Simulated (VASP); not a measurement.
These are PBEsol GGA, VASP's PBE PAW potentials (set 64) (plane waves; VASP) values and carry that method's errors.

A VASP calculation is set up with these files.

File KPOINTS:
```
Automatic mesh
0
Gamma
8 5 7
0 0 0
```

**POSCAR**
```
SnO
3.3198420
  0.9999999051   0.0000000000   0.0000000000
  0.0000000000   1.7174827562   0.0000000000
  0.0000000000   0.0000000000   1.1487052180
Sn O
2 2
Cart
  0.0000000000   0.4046667312   0.7018714114
  0.4999999525   1.3128160250   0.1275188024
  0.0000000000   1.5148402278   0.7340101111
  0.4999999525   0.2026425284   0.1596575021
```

**INCAR**
```
# general
SYSTEM    =  SnO
PREC      =  Accurate
ENCUT     =  520
LREAL     =  .FALSE.
LASPH     =  .TRUE.

# electronic loop
EDIFF     =  1E-7
NELM      =  100
ALGO      =  Normal
LMAXMIX   =  4

# smearing
ISMEAR    =  0
SIGMA     =  0.01

# functional
GGA       =  PS

# ions
ISIF      =  2

# output
LWAVE     =  .FALSE.
LCHARG    =  .FALSE.

# other
LCALCPOL  =  .TRUE.
DIPOL     =  0.123 0.137 0.151
```

POTCAR, in this order: Sn_d O (PBE.64 set). Program: vasp_std.

Output

**OSZICAR**
```
       N       E                     dE             d eps       ncg     rms          rms(c)
DAV:   1     0.418373359958E+03    0.41837E+03   -0.21138E+04  2904   0.254E+03
DAV:   2     0.347823344274E+02   -0.38359E+03   -0.37747E+03  3088   0.582E+02
DAV:   3    -0.244328906825E+02   -0.59215E+02   -0.58215E+02  3536   0.200E+02
DAV:   4    -0.266995226324E+02   -0.22666E+01   -0.22647E+01  3120   0.444E+01
DAV:   5    -0.267693867048E+02   -0.69864E-01   -0.69852E-01  3864   0.787E+00    0.111E+01
DAV:   6    -0.233257337352E+02    0.34437E+01   -0.26428E+01  4432   0.577E+01    0.544E+00
DAV:   7    -0.231753561239E+02    0.15038E+00   -0.29091E+00  3376   0.108E+01    0.261E+00
DAV:   8    -0.231454010788E+02    0.29955E-01   -0.57725E-01  3536   0.505E+00    0.879E-01
DAV:   9    -0.231251801647E+02    0.20221E-01   -0.12091E-01  4832   0.311E+00    0.227E-01
DAV:  10    -0.231266678972E+02   -0.14877E-02   -0.19801E-02  3944   0.124E+00    0.192E-01
DAV:  11    -0.231259624146E+02    0.70548E-03   -0.44891E-03  4400   0.532E-01    0.252E-02
DAV:  12    -0.231260035678E+02   -0.41153E-04   -0.43100E-04  3120   0.136E-01    0.333E-02
DAV:  13    -0.231259947918E+02    0.87760E-05   -0.28754E-05  4480   0.455E-02    0.179E-02
DAV:  14    -0.231259926738E+02    0.21180E-05   -0.35452E-06  3312   0.128E-02    0.895E-03
DAV:  15    -0.231259914968E+02    0.11769E-05   -0.19316E-06  3232   0.900E-03    0.124E-03
DAV:  16    -0.231259915740E+02   -0.77212E-07   -0.99517E-08  2200   0.295E-03
   1 F= -.23125992E+02 E0= -.23125992E+02  d E =-.270548E-54
```

File OUTCAR:
```
------------------------ aborting loop because EDIFF is reached ----------------------------------------
  FORCE on cell =-STRESS in cart. coord.  units (eV):
  Direction    XX          YY          ZZ          XY          YZ          ZX
  --------------------------------------------------------------------------------------
  Total       -2.0220551      1.4926413     -5.9583893      0.0000000      0.0000000      0.0000000
  in kB      -44.8797444     33.1293447   -132.2471361      0.0000000      0.0000000      0.0000000
  external PRESSURE =     -47.9991786 kB  Pullay stress =       0.0000000 kB
  volume of cell :       72.19
      direct lattice vectors                 reciprocal lattice vectors
     3.319841685  0.000000000  0.000000000     0.301219183  0.000000000  0.000000000
     0.000000000  5.701771388  0.000000000     0.000000000  0.175384092  0.000000000
     0.000000000  0.000000000  3.813519828     0.000000000  0.000000000  0.262224938
 POSITION                                       TOTAL-FORCE (eV/Angst)
 -----------------------------------------------------------------------------------
      0.00000      1.34343      2.33010         0.000000     -0.194694     -0.342064
      1.65992      4.35834      0.42334         0.000000      0.194694     -0.342064
      0.00000      5.02903      2.43680         0.000000     -1.302036      0.342064
      1.65992      0.67274      0.53004         0.000000      1.302036      0.342064
 -----------------------------------------------------------------------------------
    total drift:                                0.000000      0.000000      0.000189
  FREE ENERGIE OF THE ION-ELECTRON SYSTEM (eV)
  ---------------------------------------------------
  free  energy   TOTEN  =       -23.1259915740 eV

  energy  without entropy=      -23.1259915740  energy(sigma->0) =      -23.12599157

            Ionic dipole moment: p[ion]=(    16.86480   -31.24571    33.31557 ) |e| Angst

 Total electronic dipole moment: p[elc]=(     0.00000     0.00000    -3.73838 ) |e| Angst
```
(Selected blocks of OUTCAR.)

### OUTCAR
```
 val. band max:        5.5307382096   @ k =   0.0000   0.0000   0.0000

 cond. band min:       6.3320473313   @ k =   0.3750   0.4000   0.0000


 Fermi energy:         5.6378991047

 k-point     1 :       0.0000    0.0000    0.0000
  band No.  band energies     occupation
      1     -15.2967      2.00000
      2     -15.1831      2.00000
      3     -15.1571      2.00000
      4     -15.0611      2.00000
      5     -15.0164      2.00000
      6     -14.9983      2.00000
      7     -14.9248      2.00000
      8     -14.9146      2.00000
      9     -14.8611      2.00000
     10     -14.8450      2.00000
     11     -12.5026      2.00000
     12     -10.5704      2.00000
     13      -1.4438      2.00000
     14      -0.5170      2.00000
     15       1.4451      2.00000
     16       1.6279      2.00000
     17       2.6451      2.00000
     18       3.7129      2.00000
     19       4.2264      2.00000
     20       5.5307      2.00000
     21       9.1700      0.00000
     22      10.9791      0.00000
     23      11.8542      0.00000
     24      12.4216      0.00000

 k-point     2 :       0.1250    0.0000    0.0000
  band No.  band energies     occupation
      1     -15.2808      2.00000
      2     -15.1644      2.00000
      3     -15.1405      2.00000
      4     -15.0657      2.00000
      5     -15.0244      2.00000
      6     -15.0090      2.00000
      7     -14.9207      2.00000
      8     -14.9199      2.00000
      9     -14.8722      2.00000
     10     -14.8468      2.00000
     11     -12.4033      2.00000
     12     -10.6085      2.00000
     13      -1.3829      2.00000
     14      -0.4239      2.00000
     15       1.5018      2.00000
     16       1.5866      2.00000
     17       2.5235      2.00000
     18       3.7309      2.00000
     19       4.2676      2.00000
     20       5.4876      2.00000
     21       9.3103      0.00000
     22      10.7890      0.00000
     23      11.2436      0.00000
     24      11.6526      0.00000
...
```

Without a dispersion term in the relaxation, distances and binding between the weakly bound layers, chains or molecules are unreliable, and so is what depends on them. Unless said otherwise, spin-orbit coupling is left out, though it shifts the bands of the heavy elements here.

The structure comes from a computed database's SnO entry (Pmn2_1); how it stands against other phases isn't given here. It was relaxed first, which changed the volume by -10 %. The atoms were then shifted most of the way towards a centrosymmetric arrangement, as one step of a polarization path, so this is not the relaxed structure, and large forces and stress remain.
